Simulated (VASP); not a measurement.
Here is the system:

```
CELL_PARAMETERS angstrom
      8.48696     0.00000     0.00000
      0.00000     8.48696     0.00000
      0.00000     0.00000     8.48696
ATOMIC_POSITIONS crystal
  Mg 0.50001 0.99983 0.99962
  Mg 0.75066 0.24919 0.00005
  Mg 0.75121 0.99980 0.24970
  Mg 0.00003 0.99988 0.99974
  Mg 0.24960 0.24935 0.00020
  Mg 0.50020 0.49973 0.98738
  Mg 0.75056 0.75029 0.00017
  Mg 0.24882 0.99986 0.24985
  Mg 0.50007 0.24050 0.24859
  Mg 0.75945 0.49970 0.24839
  Mg 0.50016 0.99962 0.50119
  Mg 0.75093 0.24910 0.49993
  Mg 0.75159 0.99977 0.75057
  Mg 0.00022 0.49989 0.99930
  Mg 0.24956 0.75049 0.00030
  Mg 0.00018 0.24878 0.24962
  Mg 0.24089 0.50006 0.24853
  Mg 0.50007 0.75908 0.24872
  Mg 0.00010 0.99997 0.50069
  Mg 0.24952 0.24924 0.49999
  Mg 0.75094 0.75051 0.50011
  Mg 0.24862 0.99995 0.75064
  Mg 0.50018 0.24596 0.75246
  Mg 0.75405 0.49975 0.75244
  Mg 0.00000 0.75104 0.24971
  Mg 0.00021 0.49991 0.50091
  Mg 0.24943 0.75068 0.50020
  Mg 0.00021 0.24843 0.75042
  Mg 0.24645 0.49994 0.75246
  Mg 0.50015 0.75367 0.75267
  Mg 0.00015 0.75136 0.75056
  O  0.74644 0.25353 0.25058
  O  0.00017 0.49992 0.25312
  O  0.00023 0.25368 0.49907
  O  0.25383 0.25363 0.25071
  O  0.74639 0.74604 0.25067
  O  0.00001 0.99990 0.25107
  O  0.50024 0.27124 0.49766
  O  0.72890 0.49984 0.49764
  O  0.00013 0.74617 0.49920
  O  0.74865 0.25128 0.74935
  O  0.00025 0.49988 0.74736
  O  0.00011 0.25145 0.00092
  O  0.25376 0.74630 0.25082
  O  0.50004 0.99981 0.25337
  O  0.27168 0.50001 0.49760
  O  0.50025 0.72868 0.49786
  O  0.74644 0.99979 0.49919
  O  0.25170 0.25146 0.74946
  O  0.50026 0.49982 0.74069
  O  0.74863 0.74827 0.74951
  O  0.00011 0.99990 0.74929
  O  0.50011 0.25371 0.00173
  O  0.74621 0.49971 0.00157
  O  0.00005 0.74832 0.00103
  O  0.25382 0.99994 0.49933
  O  0.25164 0.74842 0.74961
  O  0.50011 0.99983 0.74754
  O  0.25414 0.49992 0.00178
  O  0.50005 0.74583 0.00185
  O  0.74842 0.99981 0.00104
  O  0.25160 0.99990 0.00112
  Al 0.50030 0.49990 0.52012
```
Cell charge +1.

Level of theory: PBE GGA, VASP's PBE PAW potentials (set 64) (plane waves; VASP 6.6.1). Run with PREC = Normal, LREAL = Auto, ISYM = 0, NELECT = 250.0, 400 eV cut-off, 1×1×1 Γ-centred mesh, Gaussian smearing of 0.050 eV, potentials Mg O Al. Starting moments (MAGMOM): 63*0.0317. The cell's moment is fixed (NUPDOWN = 2).

At this cut-off the stress carries a Pulay error, which pulls relaxed volumes low. The cell is charged, with a uniform compensating background.  The supercell is sampled at Γ alone, which is coarse: total energies, pressure and levels can be off, energies of defects by several tenths of an eV.

Predict the cell moment, energy per atom (σ→0), pressure.

| Property | Value |
|---|---|
| cell moment | 2.00 μB |
| energy per atom (σ→0) | -5960 meV/atom |
| pressure | -4.46 GPa |

The cell is a supercell with a defect, built from MgO (rock salt): Al_Mg-vac_O, charge +1.
